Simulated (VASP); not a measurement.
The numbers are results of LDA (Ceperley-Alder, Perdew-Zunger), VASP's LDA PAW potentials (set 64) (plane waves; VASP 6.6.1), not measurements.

A VASP calculation is set up with these files.

**POSCAR**
```
YAs
1
    0.0000000000     2.8507025255     2.8507025255
    2.8507025255     0.0000000000     2.8507025255
    2.8507025255     2.8507025255    -0.0000000000
Y As
1 1
Direct
  0.0000000000   0.0000000000   0.0000000000
  0.5000000000   0.5000000000   0.5000000000
```

### INCAR
```
LMAXMIX = 4
EDIFFG = -0.01
LWAVE = .False.
NSW = 60
EDIFF = 1E-6   ! SCF stop (eV)
SYSTEM = YAs
LCHARG = .False.
IBRION = 2   ! conjugate gradients
ISMEAR = 1   ! Methfessel-Paxton
ISIF = 3
ALGO = Normal
LASPH = .True.   ! aspherical one-centre terms
NELM = 100   ! most electronic steps
PREC = Accurate
LREAL = .False.   ! projection in real space or not
ENCUT = 400
SIGMA = 0.1   ! width (eV)
```

### KPOINTS
```
K-points
0
gamma
 10 10 10
```

POTCAR, in this order: Y_sv As (LDA.64 set). Program: vasp_std.

Task: Estimate the energy per atom (σ→0), band gap (on the k-mesh).

Result: 
| Property | Value |
|---|---|
| energy per atom (σ→0) | -7.793 eV/atom |
| band gap (on the k-mesh) | none (metal, semimetal or under 0.01 eV) |

OSZICAR:
```
...
DAV:   6    -0.156641751558E+02    0.94070E+00   -0.20336E+00  1320   0.815E+00    0.219E+01
DAV:   7    -0.156107264525E+02    0.53449E-01   -0.79314E-01  1620   0.533E+00    0.561E+00
DAV:   8    -0.155882161564E+02    0.22510E-01   -0.18843E-01  1296   0.274E+00    0.362E-01
DAV:   9    -0.155868906975E+02    0.13255E-02   -0.14282E-02  1392   0.782E-01    0.203E-01
DAV:  10    -0.155867196160E+02    0.17108E-03   -0.10251E-03  1380   0.262E-01    0.186E-01
DAV:  11    -0.155867237023E+02   -0.40863E-05   -0.79507E-05  1580   0.813E-02    0.495E-02
DAV:  12    -0.155867229521E+02    0.75024E-06   -0.61496E-06  1364   0.205E-02
   1 F= -.15586723E+02 E0= -.15586755E+02  d E =-.155867E+02
```

The structure comes from a computed database's YAs entry (Fm-3m); how it stands against other phases isn't given here. It was relaxed first, which changed the volume by -6 %. The start is the result of an earlier pass.
